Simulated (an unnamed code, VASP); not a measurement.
# AsP in two plane-wave programs

Wanted: the spread between two codes on one cell, functional and k mesh. The cell is taken from a series of runs on this material, whose earlier steps may have relaxed, scaled, displaced or heated it; both programs get it as it stands.

Calculated with the unnamed code; plane waves, with VASP 6.6.1 beside it; HSE06.

## 1. The starting structure

The cell holds 4 atoms: 2 P and 2 As. Its edges and angles: a = 3.439 Å, b = 3.439 Å, c = 34.200 Å, α = 90.0°, β = 90.0°, γ = 120.0°. Vacuum lies along c.

As a file:

```cif
data_structure
_symmetry_space_group_name_H-M 'P 1'
_symmetry_Int_Tables_number 1
_cell_length_a 3.4393
_cell_length_b 3.4393
_cell_length_c 34.2000
_cell_angle_alpha 90.000
_cell_angle_beta 90.000
_cell_angle_gamma 120.000
_cell_volume 350.34
loop_
_atom_site_label
_atom_site_type_symbol
_atom_site_fract_x
_atom_site_fract_y
_atom_site_fract_z
_atom_site_occupancy
P1 P 0.33333 0.66667 0.45783 1
P2 P 0.00000 0.00000 0.58076 1
As3 As 0.66667 0.33333 0.41924 1
As4 As 0.66667 0.33333 0.54229 1
```

## 2. The unnamed code: single point, HSE06

The unnamed code runs on its default PAW (the set named soft_2) files.

With cell and atoms fixed, the geometry can't cause a difference; cores, projectors, grids and the points listed under the comparison can.

The input, input.yaml:

```yaml
crystal:
  lattice:
    - [3.4392873884, 0.0, 0.0]
    - [-1.7196436942, 2.9785102493, 0.0]
    - [0.0, 0.0, 34.2]
  atoms:
    - { symbol: P, position: [0.3333333333, 0.6666666667, 0.4578310758] }
    - { symbol: As, position: [0.6666666667, 0.3333333333, 0.4192374731] }
    - { symbol: P, position: [0.0, 0.0, 0.5807625269] }
    - { symbol: As, position: [0.6666666667, 0.3333333333, 0.5422908274] }
  periodic: [true, true, false]
kpoints:
  mp_grid: { grid: [6, 6, 1] }
  band_path:
    path:
      - [0.0, 0.0, 0.0]
      - [0.5, 0.0, 0.0]
      - [0.3333333333, 0.3333333333, 0.0]
      - [0.0666666667, 0.0666666667, 0.0]
      - [0.35, 0.0, 0.0]
      - [0.25, 0.0, 0.0]
    npoints: 1
hamiltonian:
  xc: hse06
scf:
  occupations: { method: fixed }
  n_extra_bands: 5
output:
  eigenvalues: true
```

Launch:

```bash
> dft run input.yaml --threads 4 --pin off --max-ram 17510MiB --backend cpu --events-out ev --progress --plain --runs-dir out
```

Numbers of over 12 decimals in the logs are rounded to 6 here.

Output:

```text
scf.n_extra_bands = 5 over 20 filled bands (N_el = 40.0): the run solves 25 bands
Engine: dft, aarch64-unknown-linux-gnu
Pseudopotentials: kind: paw
Pseudopotential: P, paw, valence charge 5, recommended cutoff 420 eV (normal), P.paw
Pseudopotential: As, paw, valence charge 15, recommended cutoff 420 eV (normal), As.paw
Functional definition: HSE06
  parameter a = 0.25
  parameter omega = 0.11/bohr
  exchange = pbe_x - a*pbe_x_sr(omega) + a*exact_x_sr(omega)
  correlation = pbe_c
davidson cushion auto → on  (no smearing: the cushion is to keep the highest requested band from converging to the state above it; pin scf.eigensolver.cushion to override)
Crystal: 4 atoms, lattice volume = 350.343 Å³
Basis set: ecut = 420 eV, 6823 PW (Γ)
Bands: 25, of which v1, the nominal top of the filled ones, is band 20 counted from 1 (19 counted from 0)
Symmetry: 6 space group operations
Space group: P3m1 (ITA 156), of the structure as read, at distance tolerance 7.0e-5 Å
k-points: 7 of 36 (time reversal used)
Non-local potential: P, projectors of the file, l = 0: 2, l = 1: 2, l = 2: 2
Non-local potential: As, projectors of the file, l = 0: 2, l = 1: 2, l = 2: 3, l = 3: 1
PAW form: soft (Blöchl's): semilocal exchange-correlation on the pseudo side does not see the compensation charge
PAW frozen core: P, regenerated for the run's functional, and the local potential with it (the file was generated under x = pbe(κ = 0.804, μ = 0.219515), c = pbe(β = 0.066725))
PAW frozen core: As, regenerated for the run's functional, and the local potential with it (the file was generated under x = pbe(κ = 0.804, μ = 0.219515), c = pbe(β = 0.066725))
PAW one-centre angular grid: P, 110 points (default); XC on 64 Gauss nodes
PAW one-centre angular grid: As, 590 points (default); XC on 64 Gauss nodes
Initial density: superposition of atomic densities (neutral atoms: chi_scale 0, normalization atom), corrected by the library's trained network
Initial wavefunctions: pseudopotential atomic-orbital guess
Functional: x = pbe(κ = 0.804, μ = 0.219515), c = pbe(β = 0.066725), warm-up for x = pbe(κ = 0.804, μ = 0.219515) + 0.25 (exact − pbe) at short range (hse, ω = 0.207870 Å⁻¹), c = pbe(β = 0.066725); HSE06 as pw.x's `hse` composes it (authors' and Libxc's form: `xc: wpbeh`)
SCF iter   1: F=—  HF=-11223.320240 eV  |F-HF|=—  |Δ(HF+E_count)|=         —  Δρ=1.38e-3  dr2=1.67e-1  ethr=1.77e-3  ⟨swp⟩=8.3  Hψ=832  notcnv=0
preconditioner: auto → none  [insulator: Δε(μ)=0.773 eV  Ē_g=8.831 eV  n_scr=20 (ndim 8)  ℏωp=8.9 eV  f_vac=0.723]
SCF iter   2: F=—  HF=-11223.588038 eV  |F-HF|=—  |Δ(HF+E_count)|=   2.68e-1  Δρ=6.79e-3  dr2=4.63e0  ethr=4.17e-4  ⟨swp⟩=6.1  Hψ=538  notcnv=0  defer=12  recentre
SCF iter   3: F=—  HF=-11223.308291 eV  |F-HF|=—  |Δ(HF+E_count)|=   2.80e-1  Δρ=8.83e-4  dr2=4.72e-2  ethr=4.17e-4  ⟨swp⟩=4.9  Hψ=493  notcnv=0
SCF iter   4: F=—  HF=-11223.304576 eV  |F-HF|=—  |Δ(HF+E_count)|=   3.72e-3  Δρ=5.31e-4  dr2=5.62e-3  ethr=1.18e-4  ⟨swp⟩=3.0  Hψ=407  notcnv=0
SCF iter   5: F=—  HF=-11223.304366 eV  |F-HF|=—  |Δ(HF+E_count)|=   2.10e-4  Δρ=3.12e-4  dr2=7.97e-4  ethr=1.41e-5  ⟨swp⟩=4.0  Hψ=444  notcnv=0
SCF iter   6: F=—  HF=-11223.304462 eV  |F-HF|=—  |Δ(HF+E_count)|=   9.66e-5  Δρ=1.34e-4  dr2=2.18e-4  ethr=1.99e-6  ⟨swp⟩=3.9  Hψ=457  notcnv=0
iter 7 solved again at ethr=3.29e-8 eV; its pass at ethr=5.45e-7 eV (dr2=1.31e-5 eV) is discarded
SCF iter   7: F=-11223.304488 eV  HF=-11223.304488 eV  |F-HF|=6.67e-7  |Δ(HF+E_count)|=   2.51e-5  Δρ=5.00e-5  dr2=1.30e-5  ethr=3.29e-8  ⟨swp⟩=4.0  Hψ=908  notcnv=0
SCF 1 stopped early in 7 iterations: F = -11223.304488 eV  dr2 = 1.30e-5
  greatest PAW one-centre occupation: 0.999 electrons in one spin orbital (limit 2), on the As atom at site 3 (counted from 0), in its partial waves of l = 2
Initial density: handed on by an earlier stage of this run
Initial wavefunctions: those handed on with the density
Functional: x = pbe(κ = 0.804, μ = 0.219515) + 0.25 (exact − pbe) at short range (hse, ω = 0.207870 Å⁻¹), c = pbe(β = 0.066725); HSE06 as pw.x's `hse` composes it (authors' and Libxc's form: `xc: wpbeh`)
Exchange kernel: α = 0.2500, screened, ω = 0.2079 Å⁻¹, Wigner–Seitz truncation, v(0) = 1045.8558 eV·Å³, q-mesh 6×6×1, nearest image of the exchange supercell L = 20.64 Å, pair-density grid 18×18×144, without the augmentation charges, whose exchange is taken in its separable form by FFT convolution over the k-point mesh (sized by the pseudopotential files, 20×20×240 at the most), smooth part of the exact exchange by density-matrix convolution
Frozen-core exchange: fock
SCF iter   1: F=—  HF=-11226.411228 eV  |F-HF|=—  |Δ(HF+E_count)|=         —  Δρ=2.67e-3  dr2=1.55e-2  ethr=3.26e-7  ⟨swp⟩=11.6  Hψ=1090  notcnv=0
preconditioner: auto → none  [insulator: Δε(μ)=1.216 eV  Ē_g=10.145 eV  n_scr=20 (ndim 8)  ℏωp=8.9 eV  f_vac=0.721]
SCF iter   2: F=—  HF=-11226.395829 eV  |F-HF|=—  |Δ(HF+E_count)|=   1.54e-2  Δρ=1.20e-3  dr2=6.67e-3  ethr=3.26e-7  ⟨swp⟩=6.1  Hψ=787  notcnv=0  defer=1
[...]
SCF iter   4: F=—  HF=-11226.406254 eV  |F-HF|=—  |Δ(HF+E_count)|=   1.14e-2  Δρ=5.48e-4  dr2=8.75e-4  ethr=3.26e-7  ⟨swp⟩=6.0  Hψ=765  notcnv=0
SCF iter   5: F=—  HF=-11226.406030 eV  |F-HF|=—  |Δ(HF+E_count)|=   2.24e-4  Δρ=2.41e-4  dr2=2.03e-4  ethr=3.26e-7  ⟨swp⟩=3.1  Hψ=537  notcnv=0
SCF iter   6: F=—  HF=-11226.405975 eV  |F-HF|=—  |Δ(HF+E_count)|=   5.49e-5  Δρ=6.25e-5  dr2=6.64e-5  ethr=3.26e-7  ⟨swp⟩=2.9  Hψ=404  notcnv=0
SCF iter   7: F=—  HF=-11226.406276 eV  |F-HF|=—  |Δ(HF+E_count)|=   3.01e-4  Δρ=7.81e-5  dr2=8.18e-5  ethr=5.00e-8  ⟨swp⟩=5.3  Hψ=588  notcnv=0
SCF iter   8: F=-11226.406259 eV  HF=-11226.406262 eV  |F-HF|=2.44e-6  |Δ(HF+E_count)|=   1.40e-5  Δρ=1.01e-5  dr2=4.87e-6  ethr=5.00e-8  ⟨swp⟩=4.0  Hψ=468  notcnv=0
SCF 2 stopped early in 8 iterations: F = -11226.406259 eV  dr2 = 4.87e-6
hybrid outer 1: dexx = +1.397e-2 eV, tail = 1.13e-4 eV
Exchange kernel: α = 0.2500, screened, ω = 0.2079 Å⁻¹, Wigner–Seitz truncation, v(0) = 1045.8558 eV·Å³, q-mesh 6×6×1, nearest image of the exchange supercell L = 20.64 Å, pair-density grid 18×18×144, without the augmentation charges, whose exchange is taken in its separable form by FFT convolution over the k-point mesh (sized by the pseudopotential files, 20×20×240 at the most), smooth part of the exact exchange by density-matrix convolution
Frozen-core exchange: fock
SCF iter   1: F=—  HF=-11226.406734 eV  |F-HF|=—  |Δ(HF+E_count)|=         —  Δρ=2.38e-5  dr2=7.85e-6  ethr=1.41e-6  ⟨swp⟩=2.6  Hψ=389  notcnv=0
preconditioner: auto → none  [insulator: Δε(μ)=1.222 eV  Ē_g=10.164 eV  n_scr=20 (ndim 8)  ℏωp=8.9 eV  f_vac=0.721]
iter 2 solved again at ethr=8.51e-10 eV; its pass at ethr=1.55e-8 eV (dr2=3.40e-7 eV) is discarded
SCF iter   2: F=—  HF=-11226.406735 eV  |F-HF|=—  |Δ(HF+E_count)|=   1.33e-6  Δρ=9.78e-6  dr2=4.84e-7  ethr=8.51e-10  ⟨swp⟩=2.9  Hψ=1038  notcnv=0
SCF iter   3: F=—  HF=-11226.406736 eV  |F-HF|=—  |Δ(HF+E_count)|=   9.03e-7  Δρ=5.71e-6  dr2=1.16e-7  ethr=8.51e-10  ⟨swp⟩=4.6  Hψ=578  notcnv=0  defer=1
SCF iter   4: F=-11226.406736 eV  HF=-11226.406736 eV  |F-HF|=5.06e-9  |Δ(HF+E_count)|=   1.33e-8  Δρ=1.83e-6  dr2=1.65e-8  ethr=2.25e-10  ⟨swp⟩=3.3  Hψ=415  notcnv=0
SCF 3 converged in 4 iterations: F = -11226.406736 eV  dr2 = 1.65e-8
hybrid outer 2: dexx = +1.313e-6 eV, tail = 7.12e-8 eV, Δε = 1.68e-3 eV (about 7.84e-5 eV left of the loop's levels)
NSCF: frozen V_eff on 6 k-points
hybrid SCF converged: 2 outer / 12 inner (+7 warm-up), last move |dexx| = 1.31e-6 eV, tail = 7.12e-8 eV
Stability not checked: this state was not tested for a lower state beside it, because the functional holds exact exchange (a hybrid, or Hartree-Fock), whose exchange loop this test does not read (fock_operator; see scf.lower_state_search)
Free energy (F): -11226.406736 eV
Frozen-core exchange: fock
Harris-Foulkes:  -11226.406736 eV  (|F-HF|=5.06e-9)
Internal energy: -11226.406736 eV  (E = F + TS)
E sigma→0 (E₀):  -11226.406736 eV
Fermi energy:    -5.372769 eV
--- Per-component energies (eV) ---
  E_band       = -1134.684130
  E_kinetic    = 340.321700
  E_local      = -88701.060548  (includes V_loc(G=0)·N_el)
  E_nonlocal   = -1274.901034
  E_hartree    = 44212.057043
  E_xc         = -226.693723
  E_vxc        = -223.876391  (∫ρ·V_xc dr)
  E_exx        = -137.899508  (= α·E_x^exact, valence–valence)
  E_paw        = -4723.224621  (= ΣΔE_a)
  E_vpaw       = 576.509856  (= ΣTr[D̂ρ^β])
  E_aug_tail   = 0.000023  (compensation charges beyond the density's cutoff)
  E_ewald      = 39286.665723
  E_core_change = -1.671792  (= ΣΔE_core)
  E_smearing   = -0.000000  (= −TS)
  E_closure    = -0.000000  (closes the sum)
  Σ components = -11226.406736   (vs F -11226.406736, Δ=1.82e-12)
--- Band table (eV; the first three rows and the last of 7) ---
  k-point 0: bands = [... 16 lower, -6.5228, -6.0308, -6.0308, -5.3728, -2.7634, -2.0477, -1.8982, -1.8982, ... 1 higher]
  k-point 1: bands = [... 16 lower, -7.3271, -7.3096, -6.8067, -5.3882, -3.0916, -2.5202, -1.1208, -0.7429, ... 1 higher]
  k-point 2: bands = [... 16 lower, -8.3534, -7.8446, -7.2949, -6.5347, -4.1502, -3.1112, -1.6302, -0.8839, ... 1 higher]
  k-point 6: bands = [... 16 lower, -9.0149, -8.7288, -8.1193, -7.8331, -3.8848, -3.1988, -0.9171, -0.4339, ... 1 higher]
  the weakly bound empty levels are not read free of the cell's end (exact_exchange)
```

Elapsed: 95 s, on 4 threads of Arm Neoverse V2, shared host; peak memory 4.6 GiB.

## 3. VASP: single point, HSE06

The same cell, functional and mesh now go to VASP, with its own data sets.

Lines of VASP's logs that name or quote its potential files are left out.

The run reads the wave functions of an earlier VASP run, which isn't shown here.

The input, INCAR:

```
SYSTEM = AsP
PREC = Accurate
ENCUT = 400
EDIFF = 1E-06
NELM = 100
ISMEAR = 0
SIGMA = 0.01
LREAL = .FALSE.
ALGO = Normal
LHFCALC = .TRUE.
AEXX = 0.25
GGA = PE
HFSCREEN = 0.208
LASPH = .TRUE.
NBANDS = 16
PRECFOCK = Fast
LORBIT = 11
LWAVE = .FALSE.
LCHARG = .FALSE.
KPAR = 4
NCORE = 2
ISIF = 2
LDIPOL = .TRUE.
IDIPOL = 3
DIPOL = 0.5 0.5 0.5
LVHAR = .TRUE.
```

The input, POSCAR:

```
AsP
1.0
    3.4392873884      0.0000000000      0.0000000000
   -1.7196436942      2.9785102493      0.0000000000
    0.0000000000      0.0000000000     34.2000000000
P As
2 2
Direct
    0.3333333333      0.6666666667      0.4578310758
    0.0000000000      0.0000000000      0.5807625269
    0.6666666667      0.3333333333      0.4192374731
    0.6666666667      0.3333333333      0.5422908274
```

The input, KPOINTS:

```
Automatic mesh
0
Gamma
6 6 1
0 0 0
```

The projector-augmented-wave data sets are P and As (PBE family, release 64).

Launch:

```bash
> mpirun -np 8 vasp_std
```

Output:

```text
[banner, memory and clock lines left out]
running    8 mpi-ranks, on    1 nodes
 distrk:  each k-point on    2 cores,    4 groups
 distr:  one band on    2 cores,    1 groups

 POSCAR found type information on POSCAR P As
 POSCAR found :  2 types and       4 ions
 LDA part: xc-table for (Slater+PW92), standard interpolation
 found WAVECAR, reading the header
 POSCAR, INCAR and KPOINTS ok, starting setup
 FFT: planning ... GRIDC
 FFT: planning ... GRID_SOFT
 FFT: planning ... GRID
 reading WAVECAR
 the WAVECAR file was read successfully
 initial charge from wavefunction
 entering main loop
       N       E                     dE             d eps       ncg     rms          rms(c)
DAV:   1    -0.237666053155E+02   -0.23767E+02   -0.93760E-01   264   0.651E+00    0.296E+00
DAV:   2    -0.237731073439E+02   -0.65020E-02   -0.45615E-02   288   0.112E+00    0.196E+00
DAV:   3    -0.237705005317E+02    0.26068E-02   -0.49562E-03   288   0.399E-01    0.115E+00
DAV:   4    -0.237696810487E+02    0.81948E-03   -0.10806E-03   296   0.188E-01    0.662E-01
DAV:   5    -0.237693263858E+02    0.35466E-03   -0.25311E-04   296   0.941E-02    0.374E-01
DAV:   6    -0.237692020169E+02    0.12437E-03   -0.11077E-04   296   0.600E-02    0.205E-01
DAV:   7    -0.237691481938E+02    0.53823E-04   -0.33298E-05   280   0.347E-02    0.115E-01
DAV:   8    -0.237691218074E+02    0.26386E-04   -0.17252E-05   304   0.250E-02    0.647E-02
DAV:   9    -0.237691099829E+02    0.11824E-04   -0.95119E-06   272   0.183E-02    0.359E-02
DAV:  10    -0.237691063161E+02    0.36668E-05   -0.51047E-06   256   0.136E-02    0.207E-02
DAV:  11    -0.237691064546E+02   -0.13845E-06   -0.33707E-06   264   0.110E-02
   1 F= -.23769106E+02 E0= -.23769106E+02  d E =-.262472E-59
```

From OUTCAR (step 3):

```text
ion  position               nearest neighbor table
   1  0.333  0.667  0.458-   3 2.38   3 2.38   3 2.38
   2  0.000  0.000  0.581-   4 2.38   4 2.38   4 2.38
   3  0.667  0.333  0.419-   1 2.38   1 2.38   1 2.38
   4  0.667  0.333  0.542-   2 2.38   2 2.38   2 2.38

  LATTYP: Found a hexagonal cell.
 ALAT       =     3.4392873884
 C/A-ratio  =     9.9439203933

 Subroutine GETGRP returns: Found  6 space group operations
 (whereof  6 operations were pure point group operations)

The static configuration has the point symmetry C_3v.

 Found      7 irreducible k-points:

   k-points           NKPTS =      7   k-points in BZ     NKDIM =     36   number of bands    NBANDS=     16

   dimension x,y,z NGX =    24 NGY =   24 NGZ =  224
   dimension x,y,z NGXF=    48 NGYF=   48 NGZF=  448

   ENCUT  =  400.0 eV  29.40 Ry    5.42 a.u.   5.61  5.61 55.77*2*pi/ulx,y,z

   NELECT =      20.0000    total number of electrons

 k-points in reciprocal lattice and weights: Automatic mesh
   0.00000000  0.00000000  0.00000000       0.028
   0.16666667 -0.00000000  0.00000000       0.167
   0.33333333  0.00000000  0.00000000       0.167
   0.50000000 -0.00000000  0.00000000       0.083
   0.16666667  0.16666667  0.00000000       0.167
   0.33333333  0.16666667  0.00000000       0.333
   0.33333333  0.33333333  0.00000000       0.056

  exchange ACFDT corr.  =         0.00000000  see jH, gK, PRB 81, 115126

 dipolmoment           0.000000      0.000000      0.067509 electrons x Angstroem

 average (electrostatic) potential at core
       1 -88.3127       2 -87.7832       3 -54.1204       4 -53.6534

 E-fermi :  -2.7918

 k-point     1 :       0.0000    0.0000    0.0000
  band No.  band energies     occupation
    ...
      6      -4.0563      2.00000
      7      -4.0563      2.00000
      8      -3.5678      2.00000
      9      -3.5678      2.00000
     10      -2.9051      2.00000
     11      -0.2917      0.00000
     12       0.4132      0.00000
     13       0.5669      0.00000
     14       0.5669      0.00000
     15       1.0788      0.00000
    ...

 k-point     2 :       0.1667   -0.0000    0.0000
  band No.  band energies     occupation
    ...
      6      -6.1350      2.00000
      7      -4.8527      2.00000
      8      -4.8407      2.00000
      9      -4.3413      2.00000
     10      -2.9226      2.00000
     11      -0.6205      0.00000
     12      -0.0525      0.00000
     13       1.3432      0.00000
     14       1.7670      0.00000
     15       1.9387      0.00000
    ...

 k-point     3 :       0.3333    0.0000    0.0000
  band No.  band energies     occupation
    ...
      6      -7.5320      2.00000
      7      -5.8818      2.00000
      8      -5.3764      2.00000
      9      -4.8230      2.00000
     10      -4.0676      2.00000
     11      -1.6748      0.00000
     12      -0.6412      0.00000
     13       0.8482      0.00000
     14       1.5887      0.00000
     15       1.6577      0.00000
    ...

  Total       -0.2768511     -0.2768511     -0.6141676      0.0000000     -0.0000000     -0.0000000
  in kB       -1.2660858     -1.2660858     -2.8086898      0.0000000     -0.0000000     -0.0000000
  external PRESSURE =      -1.7802871 kB  Pullay stress =       0.0000000 kB

  energy-cutoff  :      400.00
  volume of cell :      350.34
      direct lattice vectors                 reciprocal lattice vectors
     3.439287388  0.000000000  0.000000000     0.290757906  0.167869155  0.000000000
    -1.719643694  2.978510249  0.000000000     0.000000000  0.335738311  0.000000000
     0.000000000  0.000000000 34.200000000     0.000000000  0.000000000  0.029239766

 POSITION                                       TOTAL-FORCE (eV/Angst)
 -----------------------------------------------------------------------------------
     -0.00000      1.98567     15.65782        -0.000000      0.000000     -0.615982
      0.00000      0.00000     19.86208         0.000000     -0.000000     -0.428315
      1.71964      0.99284     14.33792        -0.000000     -0.000000      0.428233
      1.71964      0.99284     18.54635         0.000000     -0.000000      0.616064
 -----------------------------------------------------------------------------------
    total drift:                                0.000001     -0.000001     -0.002162

  FREE ENERGIE OF THE ION-ELECTRON SYSTEM (eV)
  ---------------------------------------------------
  free  energy   TOTEN  =       -23.7691064546 eV

  energy  without entropy=      -23.7691064546  energy(sigma->0) =      -23.76910645

 vacuum level on the upper side and lower side of the slab         3.044         1.852

 total charge
# of ion       s       p       d       tot
------------------------------------------
    1        1.110   1.328   0.000   2.438
    2        1.105   1.335   0.000   2.440
    3        1.303   1.418   0.060   2.780
    4        1.305   1.416   0.063   2.784
--------------------------------------------------
tot          4.822   5.497   0.123  10.441

[... 3 further parts left out ...]
```

The k-mesh is coarse for exact exchange; levels may shift by about 0.1 eV on a finer one.

## 4. Side by side

Known differences besides the potentials themselves: exact exchange at q = 0 is treated differently, which shows on coarse meshes; VASP keeps PBE cores, the unnamed code makes them for the functional; fixed occupations in the unnamed code, narrow Gaussian smearing in VASP; the unnamed code cuts the interaction across the vacuum, VASP repeats the sheet with a dipole correction (LDIPOL); the data sets hold 40 valence electrons in the unnamed code (on its default PAW (the set named soft_2) files) and 20 in VASP; the cutoff is 420 eV in the unnamed code and 400 eV in VASP; VASP takes a coarser grid for exact exchange (PRECFOCK = Fast). Total energies have different zeros and are not compared.

Both answers:

```
              quantity  unnamed  VASP  difference
gap on the k mesh (eV)   1.223  1.230      -0.008
```

A gap on the mesh is an upper bound, since the band edges may lie between its points. Where the cell holds vacuum, a pressure given here is an average over it and none of the material.

## 5. Summary of results

```
difference in gap on the k mesh (single point, HSE06) : -0.0078 eV
```

**Reading.** The difference in gap on the k mesh is -0.0078 eV (single point, HSE06), within the 0.08 eV picked in this series as the mark of a large difference. The data sets hold unlike numbers of valence electrons (40 in the unnamed code and 20 in VASP), so part of the differences may come from the potentials. How closely two codes agree says nothing of how well the functional describes the real material.

[Lines on the potential files, build, host, timing and source positions are cut from VASP's logs without a mark.]

[Logs are printed without paths, hosts, clocks, repeated set-up lines and the standing remarks that a program may print on its own settings, such as how far it seeks lower states.]

[Hosts, paths, dates, database ids (printed as entryN), source tags and the programs' standing remarks are cut or masked in the printed files.]

[VASP runs that did not converge can be left out without a line of their own.]
